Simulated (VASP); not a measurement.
Calculation: LDA (Ceperley-Alder, Perdew-Zunger), VASP's LDA PAW potentials (set 64) (plane waves; VASP).

The input files of a VASP run:

File KPOINTS:
```
Automatic mesh
0
Gamma
6 8 8
0 0 0
```

**INCAR**
```
EDIFFG=-0.01
ISMEAR=1
SYSTEM=Ge
ENCUT=500   ! plane-wave cut-off (eV)
IBRION=2   ! conjugate gradients
SIGMA=0.1   ! width (eV)
NSW=30   ! most ionic steps
LATTICE_CONSTRAINTS=.FALSE. .FALSE. .TRUE.
ALGO=Normal   ! blocked Davidson
PREC=Accurate
LCHARG=F
ISIF=3
EDIFF=1E-6   ! SCF stop (eV)
LREAL=F   ! projection in real space or not
LWAVE=F
NELM=100
LMAXMIX=4   ! l cut-off of mixed one-centre charges
LASPH=T
```

POSCAR:
```
Ge
1.0
  5.5562291511   0.0000000000   0.0000000000
  0.0000000000   3.9370199199   0.0000000000
  0.0000000000   0.0000000000   4.0000139913
Ge
4
Direct
  0.0010898982   0.0000000000   0.0000000000
  0.2489101018   0.0000000000   0.5000000000
  0.5010898982   0.5000000000   0.5000000000
  0.7489101018   0.5000000000   0.0000000000
```

POTCAR, in this order: Ge_d (LDA.64 set). Program: vasp_std.

Output

**OUTCAR**
```
 ion  position               nearest neighbor table
   1  0.001  0.000  0.000-   4 2.42   4 2.42   2 2.43   2 2.43
   2  0.249  0.000  0.500-   3 2.42   3 2.42   1 2.43   1 2.43
   3  0.501  0.500  0.500-   2 2.42   2 2.42   4 2.43   4 2.43
   4  0.749  0.500  0.000-   1 2.42   1 2.42   3 2.43   3 2.43
  LATTYP: Found a simple orthorhombic cell.
 ALAT       =     3.9370199199
 B/A-ratio  =     1.0160004452
 C/A-ratio  =     1.4112778864
 Subroutine PRICEL returns following result:
  LATTYP: Found a body centered orthorhombic cell.
 ALAT       =     3.9370199199
 B/A-ratio  =     1.0160004452
 C/A-ratio  =     1.4112778864
 Subroutine GETGRP returns: Found  8 space group operations
The static configuration has the point symmetry C_2v.
 The point group associated with its full space group is D_2h.
The dynamic configuration has the point symmetry C_2v.
 Subroutine INISYM returns: Found  8 space group operations
 Subroutine IBZKPT returns following result:
 Found    100 irreducible k-points:

 Following reciprocal coordinates:
            Coordinates               Weight
  0.000000  0.000000  0.000000      1.000000
...
```

OSZICAR:
```
       N       E                     dE             d eps       ncg     rms          rms(c)
DAV:   1     0.478961466538E+03    0.47896E+03   -0.28598E+04  7402   0.455E+03
DAV:   2     0.601723181705E+02   -0.41879E+03   -0.41266E+03  6616   0.824E+02
DAV:   3    -0.171272701423E+02   -0.77300E+02   -0.76462E+02  7461   0.213E+02
DAV:   4    -0.210632861866E+02   -0.39360E+01   -0.39277E+01  7413   0.574E+01
DAV:   5    -0.211431374896E+02   -0.79851E-01   -0.79834E-01  7769   0.897E+00    0.490E+00
DAV:   6    -0.208908643693E+02    0.25227E+00   -0.12173E-01  7533   0.236E+00    0.281E+00
DAV:   7    -0.207626122037E+02    0.12825E+00   -0.21173E-01  7089   0.255E+00    0.194E-01
DAV:   8    -0.207642624226E+02   -0.16502E-02   -0.14165E-02  7795   0.105E+00    0.880E-02
DAV:   9    -0.207643881092E+02   -0.12569E-03   -0.28937E-04  8006   0.110E-01    0.256E-02
DAV:  10    -0.207643804893E+02    0.76200E-05   -0.19703E-05  8106   0.557E-02    0.135E-02
DAV:  11    -0.207643802579E+02    0.23131E-06   -0.40243E-06  5762   0.206E-02
   1 F= -.20764380E+02 E0= -.20764341E+02  d E =-.207644E+02
```

**OUTCAR**
```
------------------------ aborting loop because EDIFF is reached ----------------------------------------
  FORCE on cell =-STRESS in cart. coord.  units (eV):
  Direction    XX          YY          ZZ          XY          YZ          ZX
  --------------------------------------------------------------------------------------
  Total        0.8955289      1.1357862      0.0250602      0.0000000      0.0000000      0.0000000
  in kB       16.3976242     20.7968656      0.4588654      0.0000000      0.0000000      0.0000000
  external PRESSURE =      12.5511184 kB  Pullay stress =       0.0000000 kB
  volume of cell :       87.50
      direct lattice vectors                 reciprocal lattice vectors
     5.556229151  0.000000000  0.000000000     0.179978178  0.000000000  0.000000000
     0.000000000  3.937019920  0.000000000     0.000000000  0.253999223  0.000000000
     0.000000000  0.000000000  4.000013991     0.000000000  0.000000000  0.249999126
 POSITION                                       TOTAL-FORCE (eV/Angst)
 -----------------------------------------------------------------------------------
      0.00606      0.00000      0.00000         0.008617      0.000000      0.000000
      1.38300      0.00000      2.00001        -0.008617      0.000000      0.000000
      2.78417      1.96851      2.00001         0.008617     -0.000000      0.000000
      4.16112      1.96851      0.00000        -0.008617     -0.000000      0.000000
 -----------------------------------------------------------------------------------
    total drift:                                0.000000     -0.000000      0.000000
  FREE ENERGIE OF THE ION-ELECTRON SYSTEM (eV)
  ---------------------------------------------------
  free  energy   TOTEN  =       -20.7643802579 eV

  energy  without entropy=      -20.7642615777  energy(sigma->0) =      -20.76434070

 reached required accuracy - stopping structural energy minimisation
```
(Selected blocks of OUTCAR.)

The compound is Ge in the diamond structure. This cell is a film held at an in-plane strain of -1 % and -1 %.
